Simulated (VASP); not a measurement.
All values below come from MS2 meta-GGA, VASP's PBE PAW potentials (set 64) (plane waves; VASP).

A VASP calculation is set up with these files.

**POSCAR**
```
Ag2O
1
    4.6769885258     0.0000000000     0.0000000000
    0.0000000000     4.6769885258     0.0000000000
    0.0000000000     0.0000000000     4.6769885258
Ag O
4 2
Direct
  0.7500000000   0.2500000000   0.7500000000
  0.2500000000   0.7500000000   0.7500000000
  0.7500000000   0.7500000000   0.2500000000
  0.2500000000   0.2500000000   0.2500000000
  0.0000000000   0.0000000000   0.0000000000
  0.5000000000   0.5000000000   0.5000000000
```

INCAR:
```
SYSTEM = Ag2O
PREC = Accurate
ENCUT = 520
EDIFF = 1E-7
NELM = 100
ALGO = Normal
LREAL = .FALSE.
LASPH = .TRUE.
ISMEAR = 0
SIGMA = 0.05
METAGGA = MS2
LMIXTAU = .TRUE.
LMAXMIX = 4
LWAVE = .FALSE.
LCHARG = .FALSE.
ISIF = 2
```

**KPOINTS**
```
Automatic mesh
0
Gamma
5 5 5
0 0 0
```

POTCAR, in this order: Ag O (PBE.64 set). Program: vasp_std.

What will the output report for the number of irreducible k-points (NKPTS), largest plane-wave count, number of space-group operations, FFT grid (NGX, NGY, NGZ)?

```json
{
 "number of irreducible k-points (NKPTS)": "10",
 "largest_plane_wave_count": "2778",
 "number_of_space_group_operations": "48",
 "FFT grid (NGX, NGY, NGZ)": "36 × 36 × 36"
}
```

The compound is Ag2O in the cuprite structure. This cell is one point of a volume scan, at 0.97 of the reference volume.
